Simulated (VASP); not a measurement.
Level of theory: PBE GGA, VASP's PBE PAW potentials (set 64) (plane waves; VASP 6.6.1).

Input for VASP

### KPOINTS
```
K-points
0
G
8 8 6
```

INCAR:
```
ALGO=Normal
EDIFF=1E-6
ENCUT=400
GGA=PE
ISIF=2
ISMEAR=0
LASPH=T
LCHARG=F
LMAXMIX=6
LREAL=F
LWAVE=F
NELECT=22.02
NELM=100
PREC=Accurate
SIGMA=0.05
SYSTEM=PtTe2
```

### POSCAR
```
PtTe2
1
    2.0150000000    -3.4900820000     0.0000000000
    2.0150000000     3.4900820000     0.0000000000
    0.0000000000     0.0000000000     5.2200000000
Te Pt
2 1
Direct
  0.3333330000   0.6666670000   0.2540000000
  0.6666670000   0.3333330000   0.7460000000
  0.0000000000   0.0000000000   0.0000000000
```

POTCAR, in this order: Te Pt (PBE.64 set). Program: vasp_std.

What will the output report for the number of irreducible k-points (NKPTS), number of bands (NBANDS), largest plane-wave count, number of space-group operations, FFT grid (NGX, NGY, NGZ)?

```
Property                                      Result
--------------------------------------  ------------
number of irreducible k-points (NKPTS)            50
number of bands (NBANDS)                          15
largest plane-wave count                        1373
number of space-group operations                  12
FFT grid (NGX, NGY, NGZ)                28 × 28 × 36
```

The compound is PtTe2 in the 1T layered structure. The cell was not relaxed at this level. The run is one of a series of settings (ISMEAR = 0, NELECT = 22.02, SIGMA = 0.05 against the base run), some of them coarse on purpose.
